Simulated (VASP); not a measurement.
Calculation: PBE GGA, VASP's PBE PAW potentials (set 64) (plane waves; VASP).

The input files of a VASP run:

KPOINTS:
```
k-points along high-symmetry lines
10
Line-mode
Reciprocal
  0.000000   0.000000   0.000000 ! GAMMA
 -0.000000   0.500000   0.000000 ! M

 -0.000000   0.500000   0.000000 ! M
 -0.333333   0.666667   0.000000 ! K

 -0.333333   0.666667   0.000000 ! K
  0.000000   0.000000   0.000000 ! GAMMA

  0.000000   0.000000   0.000000 ! GAMMA
  0.000000   0.000000   0.500000 ! A

  0.000000   0.000000   0.500000 ! A
 -0.000000   0.500000   0.500000 ! L

 -0.000000   0.500000   0.500000 ! L
 -0.333333   0.666667   0.500000 ! H

 -0.333333   0.666667   0.500000 ! H
  0.000000   0.000000   0.500000 ! A

 -0.000000   0.500000   0.500000 ! L
 -0.000000   0.500000   0.000000 ! M

 -0.333333   0.666667   0.500000 ! H
 -0.333333   0.666667   0.000000 ! K
```

POSCAR:
```
Lu
1
    1.7566728299    -3.0426466815     0.0000000000
    1.7566728299     3.0426466815     0.0000000000
    0.0000000000     0.0000000000     5.4844237559
Lu
2
Direct
  0.3333330000   0.6666670000   0.2500000000
  0.6666670000   0.3333330000   0.7500000000
```

**INCAR**
```
SYSTEM = Lu
PREC = Accurate; ENCUT = 400; LREAL = .FALSE.
LASPH = .TRUE.; ICHARG = 11
EDIFF = 1E-7; NELM = 100; ALGO = Normal
LMAXMIX = 6
ISMEAR = 0; SIGMA = 0.05
GGA = PE
LWAVE = .FALSE.; LCHARG = .FALSE.; LORBIT = 11
```

POTCAR, in this order: Lu_3 (PBE.64 set). Program: vasp_std. Read from the step before: CHGCAR.

Output of the run:

File OSZICAR:
```
       N       E                     dE             d eps       ncg     rms          rms(c)
DAV:   1     0.384807888777E+02    0.38481E+02   -0.79719E+03  4381   0.133E+03
DAV:   2    -0.698148313290E+01   -0.45462E+02   -0.44204E+02  4013   0.662E+02
DAV:   3    -0.906545443779E+01   -0.20840E+01   -0.19817E+01  4113   0.588E+01
DAV:   4    -0.915386668937E+01   -0.88412E-01   -0.85492E-01  4286   0.919E+00
DAV:   5    -0.915723601500E+01   -0.33693E-02   -0.32164E-02  3932   0.171E+00
DAV:   6    -0.915738173454E+01   -0.14572E-03   -0.14442E-03  4078   0.373E-01
DAV:   7    -0.915739019870E+01   -0.84642E-05   -0.84536E-05  3878   0.731E-02
DAV:   8    -0.915739096971E+01   -0.77101E-06   -0.77109E-06  3156   0.195E-02
DAV:   9    -0.915739104490E+01   -0.75197E-07   -0.75044E-07  2623   0.719E-03
   1 F= -.91573910E+01 E0= -.91555075E+01  d E =-.376715E-02
```

OUTCAR:
```
 val. band max:        2.8697474470   @ k =   0.0000   0.3333   0.0000

 cond. band min:       2.8864085174   @ k =  -0.2593   0.5185   0.5000



 k-point     1 :       0.0000    0.0000    0.0000
  band No.  band energies     occupation
      1     -24.2431      2.00000
      2     -23.8237      2.00000
      3     -23.8237      2.00000
      4     -23.7397      2.00000
      5     -23.7397      2.00000
      6     -23.7038      2.00000
      7      -3.2354      2.00000
      8       0.4064      2.00000
      9       3.4766      0.00000
     10       4.9952      0.00000
     11       4.9972      0.00000
     12       5.4366      0.00000
     13       5.7522      0.00000

 k-point     2 :       0.0000    0.0556    0.0000
  band No.  band energies     occupation
      1     -24.2382      2.00000
      2     -23.8333      2.00000
      3     -23.8271      2.00000
      4     -23.7501      2.00000
      5     -23.7410      2.00000
      6     -23.7062      2.00000
      7      -3.1618      2.00000
      8       0.4813      2.00000
      9       3.4212      0.00000
     10       4.7674      0.00000
     11       5.0649      0.00000
     12       5.5963      0.00000
     13       5.6907      0.00000

 k-point     3 :       0.0000    0.1111    0.0000
  band No.  band energies     occupation
      1     -24.2237      2.00000
      2     -23.8612      2.00000
      3     -23.8367      2.00000
      4     -23.7795      2.00000
      5     -23.7448      2.00000
      6     -23.7134      2.00000
      7      -2.9444      2.00000
      8       0.6986      2.00000
      9       3.2667      0.00000
     10       4.3566      0.00000
     11       5.2931      0.00000
     12       5.4497      0.00000
     13       5.9460      0.00000

 k-point     4 :       0.0000    0.1667    0.0000
  band No.  band energies     occupation
      1     -24.2006      2.00000
      2     -23.9041      2.00000
      3     -23.8510      2.00000
      4     -23.8238      2.00000
...
```

The density is held fixed in this step, so its total energy and stress have no physical meaning.

The crystal is Lu in the hcp structure, a metal: the small space between the printed band maximum and minimum comes from the few k-points on the path and is no band gap. The Lu_3 potential keeps the 4f electrons in the core, so no 4f bands appear. It was relaxed first.
